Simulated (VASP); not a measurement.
Set up this calculation in VASP 6.6.1, as the native input.

```
Task                   : relaxation of cell and atoms
Functional             : revTPSS
Potentials or basis    : VASP PAW PBE potentials, release 64 (Ga_d, F)
Cutoff                 : 600 eV
k mesh                 : 9 × 9 × 9
Occupations            : gaussian, width 0.05 eV
Spin                   : no spin polarisation
Further INCAR settings : ALGO = Normal; EDIFF = 1e-06; IBRION = 2; EDIFFG = -0.01; NSW = 40; ISIF = 3
```

The structure of GaF lies in POSCAR:

```
GaF
1.0
    0.0000000000      2.5769602800      2.5769602800
    2.5769602800      0.0000000000      2.5769602800
    2.5769602800      2.5769602800      0.0000000000
Ga F
1 1
Direct
    0.2500000000      0.2500000000      0.2500000000
    0.0000000000      0.0000000000      0.0000000000
```

The cell was built by a generator and needn't be a form met in nature.

One way to write it, as run:

INCAR

```
SYSTEM = GaF
  ALGO = Normal
  EDIFF = 1E-6
  EDIFFG = -0.01
  ENCUT = 600
  IBRION = 2
  ISIF = 3
  ISMEAR = 0
  LASPH = .TRUE.
  LCHARG = .FALSE.
  LMIXTAU = .TRUE.
  LREAL = .FALSE.
  LWAVE = .FALSE.
  METAGGA = RTPSS
  NELM = 100
  NSW = 40
  PREC = Accurate
  SIGMA = 0.05
```

KPOINTS

```
k-points
0
G
  9 9 9
  0 0 0
```

Potentials or basis: VASP PAW PBE potentials, release 64 (Ga_d, F).

Command:

```console
$ cat potpaw_PBE.64/Ga_d/POTCAR potpaw_PBE.64/F/POTCAR > POTCAR
$ mpirun -np 1 vasp_std > vasp.out
```

Results of the run:

```yaml
Relaxed_volume: 21.58 Å³/atom
Relaxed_cell: a = 3.938 Å, b = 3.938 Å, c = 3.938 Å, α = 60.00°, β = 60.00°, γ = 60.00°
Space_group_after_relaxing_to_0.05_Å: F-43m (No. 216)
Energy_gained_by_relaxing: 129.8 meV/atom
Ionic_steps: 4
Pressure_after_relaxing: 0.0 GPa
Band_gap_on_the_k_mesh: 2.11 eV, direct
```

Caveat: the volume moved by over 15 % at a fixed basis, so the end points are rough; the PAW data sets were made with another functional, which shifts forces and pressure a little; an odd mesh through Γ misses points on the zone boundary, where band edges often lie.

It took 5 min on 1 thread of Intel(R) Xeon(R) Platinum 8488C (Sapphire Rapids) (shared host), peak memory 0.19 GiB.
